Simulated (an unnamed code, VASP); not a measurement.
# InAs in two plane-wave programs, part 2 of 2

Aim: how closely do two programs agree when they are given the same cell, functional and k mesh? The cell is taken from a series of runs on this material, whose earlier steps may have relaxed, scaled, displaced or heated it; both programs get it as it stands.

VASP 6.6.1 and the unnamed code.

So far. Step 2 (VASP: single point, HSE06): The k-mesh is coarse for exact exchange; levels may shift by about 0.1 eV on a finer one.

### Step 3. The unnamed code: single point, HSE06

Level of this step: the unnamed code beside VASP: Kohn-Sham DFT, plane waves, HSE06 (unnamed code).

The unnamed code runs on its PAW soft_1 files.

The same cell, functional and mesh now go to the unnamed code, which takes its cutoff from its data sets.

Input file input.yaml:

```yaml
crystal:
  lattice:
    - [4.3594394178, 0.0, 0.0]
    - [-2.1797197089, 3.7753852821, 0.0]
    - [0.0, 0.0, 24.5]
  atoms:
    - { symbol: In, position: [0.3333333333, 0.6666666667, 0.4864945699] }
    - { symbol: As, position: [0.6666666667, 0.3333333333, 0.5135054301] }
  periodic: [true, true, false]
kpoints:
  mp_grid: { grid: [3, 3, 1] }
  band_path:
    path: [[0.0, 0.0, 0.0], [0.5, 0.0, 0.0], [0.3333333333, 0.3333333333, 0.0]]
    npoints: 1
hamiltonian:
  xc: hse06
  pseudopotentials: { kind: paw, paw: { folder: soft_1 } }
scf:
  occupations: { method: fixed }
  n_extra_bands: 4
  convergence: { dr2_threshold: 1.0e-10 }
output:
  eigenvalues: true
  write_density: true
  write_potential: true
  elf: true
  volumetric_format: npy
```

The run is started by

```sh
dft run input.yaml --threads 4 --pin off --max-ram 17510MiB --backend cpu --events-out ev --progress --plain --runs-dir out
```

Numbers of over 12 decimals in the logs are rounded to 6 here.

The log of the run:

```text
scf.n_extra_bands = 4 over 14 filled bands (N_el = 28.0): the run solves 18 bands
Engine: dft, aarch64-unknown-linux-gnu
Pseudopotentials: kind: paw
Pseudopotential: In, paw, valence charge 13, recommended cutoff 420 eV (normal), soft_1/In.paw
Pseudopotential: As, paw, valence charge 15, recommended cutoff 420 eV (normal), soft_1/As.paw
Functional definition: HSE06
  parameter a = 0.25
  parameter omega = 0.11/bohr
  exchange = pbe_x - a*pbe_x_sr(omega) + a*exact_x_sr(omega)
  correlation = pbe_c
davidson cushion auto → on  (no smearing: the cushion is to keep the highest requested band from converging to the state above it; pin scf.eigensolver.cushion to override)
Crystal: 2 atoms, lattice volume = 403.235 Å³
Basis set: ecut = 420 eV, 7947 PW (Γ)
Bands: 18, of which v1, the nominal top of the filled ones, is band 14 counted from 1 (13 counted from 0)
Symmetry: 6 space group operations
Space group: P3m1 (ITA 156), of the structure as read, at distance tolerance 7.4e-5 Å
k-points: 3 of 9 (time reversal used)
Non-local potential: In, projectors of the file, l = 0: 2, l = 1: 2, l = 2: 2, l = 3: 1
Non-local potential: As, projectors of the file, l = 0: 2, l = 1: 2, l = 2: 3, l = 3: 1
PAW form: soft (Blöchl's): semilocal exchange-correlation on the pseudo side does not see the compensation charge
PAW frozen core: In, regenerated for the run's functional, and the local potential with it (the file was generated under x = pbe(κ = 0.804, μ = 0.219515), c = pbe(β = 0.066725))
PAW frozen core: As, regenerated for the run's functional, and the local potential with it (the file was generated under x = pbe(κ = 0.804, μ = 0.219515), c = pbe(β = 0.066725))
PAW one-centre angular grid: In, 590 points (default); XC on 64 Gauss nodes
PAW one-centre angular grid: As, 590 points (default); XC on 64 Gauss nodes
Initial density: superposition of atomic densities (neutral atoms: chi_scale 0, normalization atom)
Initial wavefunctions: pseudopotential atomic-orbital guess
Functional: x = pbe(κ = 0.804, μ = 0.219515), c = pbe(β = 0.066725), warm-up for x = pbe(κ = 0.804, μ = 0.219515) + 0.25 (exact − pbe) at short range (hse, ω = 0.207870 Å⁻¹), c = pbe(β = 0.066725); HSE06 as pw.x's `hse` composes it (authors' and Libxc's form: `xc: wpbeh`)
iter 1 solved again at ethr=6.75e-3 eV; its pass at ethr=1.00e-1 eV (dr2=1.89e0 eV) is discarded
SCF iter   1: F=—  HF=-10453.957289 eV  |F-HF|=—  |Δ(HF+E_count)|=         —  Δρ=1.35e-2  dr2=1.93e0  ethr=6.75e-3  ⟨swp⟩=7.0  Hψ=309  notcnv=0
preconditioner: auto → none  [insulator: Δε(μ)=1.052 eV  Ē_g=13.579 eV  n_scr=42 (ndim 8)  ℏωp=7.8 eV  f_vac=0.781]
SCF iter   2: F=—  HF=-10453.836881 eV  |F-HF|=—  |Δ(HF+E_count)|=   1.20e-1  Δρ=9.48e-3  dr2=2.01e0  ethr=6.75e-3  ⟨swp⟩=6.3  Hψ=160  notcnv=0  defer=1
SCF iter   3: F=—  HF=-10453.515040 eV  |F-HF|=—  |Δ(HF+E_count)|=   3.22e-1  Δρ=4.49e-3  dr2=2.06e-1  ethr=6.75e-3  ⟨swp⟩=4.3  Hψ=143  notcnv=0  defer=1
iter 4 solved again at ethr=5.50e-5 eV; its pass at ethr=7.37e-4 eV (dr2=1.54e-2 eV) is discarded
SCF iter   4: F=—  HF=-10453.485404 eV  |F-HF|=—  |Δ(HF+E_count)|=   2.96e-2  Δρ=1.90e-3  dr2=1.53e-2  ethr=5.50e-5  ⟨swp⟩=3.3  Hψ=268  notcnv=0
SCF iter   5: F=—  HF=-10453.485218 eV  |F-HF|=—  |Δ(HF+E_count)|=   1.85e-4  Δρ=4.19e-4  dr2=5.58e-4  ethr=5.47e-5  ⟨swp⟩=6.0  Hψ=146  notcnv=0
SCF iter   6: F=-10453.485446 eV  HF=-10453.485466 eV  |F-HF|=2.02e-5  |Δ(HF+E_count)|=   2.48e-4  Δρ=1.26e-4  dr2=3.60e-5  ethr=1.99e-6  ⟨swp⟩=5.3  Hψ=200  notcnv=0
SCF 1 stopped early in 6 iterations: F = -10453.485446 eV  dr2 = 3.60e-5
  greatest PAW one-centre occupation: 0.999 electrons in one spin orbital (limit 2), on the As atom at site 1 (counted from 0), in its partial waves of l = 2
Initial density: handed on by an earlier stage of this run
Initial wavefunctions: those handed on with the density
Functional: x = pbe(κ = 0.804, μ = 0.219515) + 0.25 (exact − pbe) at short range (hse, ω = 0.207870 Å⁻¹), c = pbe(β = 0.066725); HSE06 as pw.x's `hse` composes it (authors' and Libxc's form: `xc: wpbeh`)
Exchange kernel: α = 0.2500, screened, ω = 0.2079 Å⁻¹, Wigner–Seitz truncation, v(0) = 1008.4581 eV·Å³, q-mesh 3×3×1, nearest image of the exchange supercell L = 13.08 Å, pair-density grid 20×20×108, without the augmentation charges, whose exchange is taken in its separable form by FFT convolution over the k-point mesh (sized by the pseudopotential files, 27×27×180 at the most)
Frozen-core exchange: fock
SCF iter   1: F=—  HF=-10458.579619 eV  |F-HF|=—  |Δ(HF+E_count)|=         —  Δρ=2.16e-3  dr2=2.33e-2  ethr=1.29e-6  ⟨swp⟩=14.0  Hψ=340  notcnv=1
preconditioner: auto → none  [insulator: Δε(μ)=1.479 eV  Ē_g=15.395 eV  n_scr=42 (ndim 8)  ℏωp=7.8 eV  f_vac=0.798]
SCF iter   2: F=—  HF=-10458.569442 eV  |F-HF|=—  |Δ(HF+E_count)|=   1.02e-2  Δρ=6.38e-4  dr2=2.16e-3  ethr=1.29e-6  ⟨swp⟩=7.7  Hψ=254  notcnv=0  defer=3
[...]
SCF iter   5: F=-10458.577841 eV  HF=-10458.577845 eV  |F-HF|=3.46e-6  |Δ(HF+E_count)|=   1.37e-4  Δρ=4.27e-5  dr2=8.61e-6  ethr=1.08e-7  ⟨swp⟩=6.0  Hψ=182  notcnv=0  defer=1
SCF 2 stopped early in 5 iterations: F = -10458.577841 eV  dr2 = 8.61e-6
hybrid outer 1: dexx = +1.003e-2 eV, tail = 5.09e-5 eV
Exchange kernel: α = 0.2500, screened, ω = 0.2079 Å⁻¹, Wigner–Seitz truncation, v(0) = 1008.4581 eV·Å³, q-mesh 3×3×1, nearest image of the exchange supercell L = 13.08 Å, pair-density grid 20×20×108, without the augmentation charges, whose exchange is taken in its separable form by FFT convolution over the k-point mesh (sized by the pseudopotential files, 27×27×180 at the most)
Frozen-core exchange: fock
SCF iter   1: F=—  HF=-10458.577994 eV  |F-HF|=—  |Δ(HF+E_count)|=         —  Δρ=2.05e-5  dr2=1.31e-6  ethr=9.09e-7  ⟨swp⟩=4.3  Hψ=127  notcnv=0
preconditioner: auto → none  [insulator: Δε(μ)=1.521 eV  Ē_g=15.360 eV  n_scr=42 (ndim 8)  ℏωp=7.8 eV  f_vac=0.798]
SCF iter   2: F=—  HF=-10458.577996 eV  |F-HF|=—  |Δ(HF+E_count)|=   2.02e-6  Δρ=1.10e-5  dr2=3.42e-7  ethr=4.28e-9  ⟨swp⟩=5.0  Hψ=232  notcnv=0
SCF iter   3: F=—  HF=-10458.577996 eV  |F-HF|=—  |Δ(HF+E_count)|=   7.51e-8  Δρ=4.70e-6  dr2=1.64e-7  ethr=8.29e-10  ⟨swp⟩=3.7  Hψ=132  notcnv=0  defer=2
SCF iter   4: F=—  HF=-10458.577997 eV  |F-HF|=—  |Δ(HF+E_count)|=   7.61e-7  Δρ=4.00e-6  dr2=7.95e-8  ethr=1.47e-10  ⟨swp⟩=6.0  Hψ=238  notcnv=0  defer=2
iter 5 solved again at ethr=4.17e-12 eV; its pass at ethr=1.47e-10 eV (dr2=1.17e-9 eV) is discarded
SCF iter   5: F=—  HF=-10458.577997 eV  |F-HF|=—  |Δ(HF+E_count)|=   2.54e-8  Δρ=5.06e-7  dr2=3.29e-9  ethr=4.17e-12  ⟨swp⟩=5.0  Hψ=305  notcnv=0  defer=3
SCF iter   6: F=—  HF=-10458.577997 eV  |F-HF|=—  |Δ(HF+E_count)|=   1.77e-8  Δρ=5.40e-7  dr2=1.48e-9  ethr=4.08e-12  ⟨swp⟩=6.0  Hψ=206  notcnv=0  defer=2
SCF iter   7: F=—  HF=-10458.577997 eV  |F-HF|=—  |Δ(HF+E_count)|=  5.75e-10  Δρ=9.89e-8  dr2=1.18e-10  ethr=4.08e-12  ⟨swp⟩=3.7  Hψ=138  notcnv=0  defer=1
SCF iter   8: F=-10458.577997 eV  HF=-10458.577997 eV  |F-HF|=1.64e-11  |Δ(HF+E_count)|=  8.44e-10  Δρ=9.18e-8  dr2=4.57e-11  ethr=1.00e-12  ⟨swp⟩=8.0  Hψ=168  notcnv=0
SCF 3 converged in 8 iterations: F = -10458.577997 eV  dr2 = 4.57e-11
hybrid outer 2: dexx = +9.757e-7 eV, tail = 1.81e-8 eV, Δε = 2.83e-3 eV (about 8.35e-5 eV left of the loop's levels)
NSCF: frozen V_eff on 3 k-points
WARN: The output density's exchange-correlation potential varies sharply where the density is thin. Do not read a vacuum level from v_tot or v_xc, or from such a field of the output density. On a cell that repeats whose density bears no net charge and no dipole along the vacuum's axis use v_es (v_loc + v_h of the components); under efield.dipole_correction with no amplitude use v_es + v_field, which holds any externa [...]
hybrid SCF converged: 2 outer / 13 inner (+6 warm-up), last move |dexx| = 9.76e-7 eV, tail = 1.81e-8 eV
Stability not checked: this state was not tested for a lower state beside it, because the functional holds exact exchange (a hybrid, or Hartree-Fock), whose exchange loop this test does not read (fock_operator; see scf.lower_state_search)
Free energy (F): -10458.577997 eV
Frozen-core exchange: fock
Harris-Foulkes:  -10458.577997 eV  (|F-HF|=1.64e-11)
Internal energy: -10458.577997 eV  (E = F + TS)
E sigma→0 (E₀):  -10458.577997 eV
Fermi energy:    -5.334563 eV
--- Per-component energies (eV) ---
  E_band       = -718.605276
  E_kinetic    = 313.424072
  E_local      = -26778.865908  (includes V_loc(G=0)·N_el)
  E_nonlocal   = -68.975241
  E_hartree    = 13216.721133
  E_xc         = -169.966679
  E_vxc        = -129.075762  (∫ρ·V_xc dr)
  E_exx        = -93.169562  (= α·E_x^exact, valence–valence)
  E_paw        = -6175.346704  (= ΣΔE_a)
  E_vpaw       = -302.216149  (= ΣTr[D̂ρ^β])
  E_aug_tail   = 0.000156  (compensation charges beyond the density's cutoff)
  E_ewald      = 9297.849745
  E_core_change = -0.249009  (= ΣΔE_core)
  E_smearing   = -0.000000  (= −TS)
  E_closure    = 0.000000  (closes the sum)
  Σ components = -10458.577997   (vs F -10458.577997, Δ=1.82e-12)
--- Band table (eV) ---
  k-point 0: bands = [... 10 lower, -16.6785, -7.7206, -5.3936, -5.3936, -3.8137, -1.6084, -0.2167, 0.3178]
  k-point 1: bands = [... 10 lower, -15.8903, -9.8425, -6.4322, -6.2223, -2.5755, -1.6446, 0.2736, 1.0150]
  k-point 2: bands = [... 10 lower, -15.3164, -10.7256, -8.0733, -5.3346, -2.9347, 0.3461, 1.2773, 1.5220]
  the weakly bound empty levels are not read free of the cell's end (exact_exchange)
```

The job ended after 29 s (4 threads of Arm Neoverse V1, shared host; peak memory 0.99 GiB).

### Step 4. Side by side

Known differences besides the potentials themselves: exact exchange at q = 0 is treated differently, which shows on coarse meshes; VASP keeps PBE cores, the unnamed code makes them for the functional; fixed occupations in the unnamed code, narrow Gaussian smearing in VASP; the unnamed code cuts the interaction across the vacuum, VASP repeats the sheet with a dipole correction (LDIPOL); the data sets hold 28 valence electrons in the unnamed code (on its PAW soft_1 files) and 18 in VASP; the cutoff is 420 eV in the unnamed code and 400 eV in VASP; VASP takes a coarser grid for exact exchange (PRECFOCK = Fast). Total energies have different zeros and are not compared.

The two programs side by side:

| quantity | unnamed code | VASP | difference |
| --- | --- | --- | --- |
| gap on the k mesh (eV) | 1.521 | 1.510 | +0.011 |

A gap on the mesh is an upper bound, since the band edges may lie between its points. Where the cell holds vacuum, a pressure given here is an average over it and none of the material.

### Step 5. Outcome

```
difference in gap on the k mesh (single point, HSE06) : 0.011 eV
```

What this shows: The difference in gap on the k mesh is 0.011 eV (single point, HSE06), within the 0.08 eV picked in this series as the mark of a large difference. The data sets hold unlike numbers of valence electrons (28 in the unnamed code and 18 in VASP), so part of the differences may come from the potentials. Such differences can come from data sets, numerical settings and the points named under the comparisons, not from the functional's error against experiment.

[Lines on the potential files, build, host, timing and source positions are cut from VASP's logs without a mark.]

[Logs are printed without paths, hosts, clocks, repeated set-up lines and the standing remarks that a program may print on its own settings, such as how far it seeks lower states.]

[Hosts, paths, dates, database ids (printed as entryN), source tags and the programs' standing remarks are cut or masked in the printed files.]

[VASP runs that did not converge can be left out without a line of their own.]
